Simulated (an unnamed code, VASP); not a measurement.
## Two plane-wave programs on CsIrF6

The input INCAR:

```
SYSTEM = CsIrF6
ALGO = Fast
EDIFF = 1E-6
ENCUT = 520
GGA = PE
ISIF = 2
ISMEAR = 1
LASPH = .True.
LCHARG = .False.
LREAL = .False.
LWAVE = .False.
NBANDS = 40
NELM = 100
PREC = Accurate
SIGMA = 0.0656
```

File KPOINTS:

```
k-points
0
Gamma
  4 4 4
  0 0 0
```

POSCAR

```
CsIrF6
1.0
    3.9934190000      2.3056060000      2.7595730000
   -3.9934190000      2.3056060000      2.7595730000
    0.0000000000     -4.6112010000      2.7595730000
F Ir Cs
6 1 1
Direct
    0.1926000000      0.9201000000      0.2905000000
    0.2905000000      0.1926000000      0.9201000000
    0.9201000000      0.2905000000      0.1926000000
    0.8074000000      0.0799000000      0.7095000000
    0.7095000000      0.8074000000      0.0799000000
    0.0799000000      0.7095000000      0.8074000000
    0.0000000000      0.0000000000      0.0000000000
    0.5000000000      0.5000000000      0.5000000000
```

Input for the unnamed code:

```yaml
crystal:
  lattice:
    - [3.993419, 2.305606, 2.759573]
    - [-3.993419, 2.305606, 2.759573]
    - [0.0, -4.611201, 2.759573]
  atoms:
    - { symbol: F, position: [0.1926, 0.9201, 0.2905] }
    - { symbol: F, position: [0.2905, 0.1926, 0.9201] }
    - { symbol: F, position: [0.9201, 0.2905, 0.1926] }
    - { symbol: F, position: [0.8074, 0.0799, 0.7095] }
    - { symbol: F, position: [0.7095, 0.8074, 0.0799] }
    - { symbol: F, position: [0.0799, 0.7095, 0.8074] }
    - { symbol: Ir, position: [0.0, 0.0, 0.0] }
    - { symbol: Cs, position: [0.5, 0.5, 0.5] }
  symmetry: { tolerance: 0.0003 }
kpoints:
  mp_grid: { grid: [4, 4, 4], shift: [0, 0, 0] }
magnetization:
  spin_polarized: false
scf:
  occupations: { method: methfessel_paxton, width: 0.0656 }
  mixing: { algorithm: broyden, beta: 0.7, ndim: 2 }
hamiltonian:
  pseudopotentials: { kind: paw }
  xc: pbe
basis:
  ecutwfc: 420
output:
  forces: true
  stress: true
  eigenvalues: true
```

The cell was built by a generator and needn't be a form met in nature.

Alike in both runs: task single point; functional PBE; k mesh 4 × 4 × 4; occupations methfessel-paxton of order 1, width 0.0656 eV; no spin polarisation.

|  | VASP | unnamed code |
| --- | --- | --- |
| version | VASP 6.6.1 | unnamed code |
| potentials or method | VASP PAW PBE potentials, release 64 (F, Ir, Cs_sv) | PAW plane waves |
| plane-wave cutoff (eV) | 520 | 420 |
| valence electrons in the cell | 60 | 68 |

```csv
,VASP,unnamed code,unnamed code less VASP
gap on the k mesh at the Fermi level (eV),none,none,-
pressure (GPa),2.7,1.9,-0.85
largest component of the traceless stress (GPa),0.39,0.19,-0.200
rms of the force components (eV/Å),0.353,0.209,-0.1436
```

Atom by atom the forces differ by 0.144 eV/Å (rms over components). A gap of «none» marks a metal or a gap that the smearing closes. The two sets of potentials don't hold the same shells in valence. The unnamed code warned: «structure_snapped_to_symmetry».

Spin-orbit coupling is left out, which matters for the levels of Cs, Ir.

Time and hardware:

|  | unnamed code | VASP |
| --- | --- | --- |
| wall time | 8 s | not given |
| run on | 1 thread | 1 core |
| processor | Intel Xeon Platinum 8488C (Sapphire Rapids) | Intel Xeon Platinum 8375C (Ice Lake) |
| launch command | `dft run input.yaml --threads 1 --pin off --max-ram 2560MiB --backend cpu --events-out ev --progress --plain --runs-dir out` | `mpirun -np 1 vasp_std > vasp.out` |

Each time is that of a single run on a shared host, so it is rough. A run may also have computed things that aren't shown. The unnamed code was a development build.
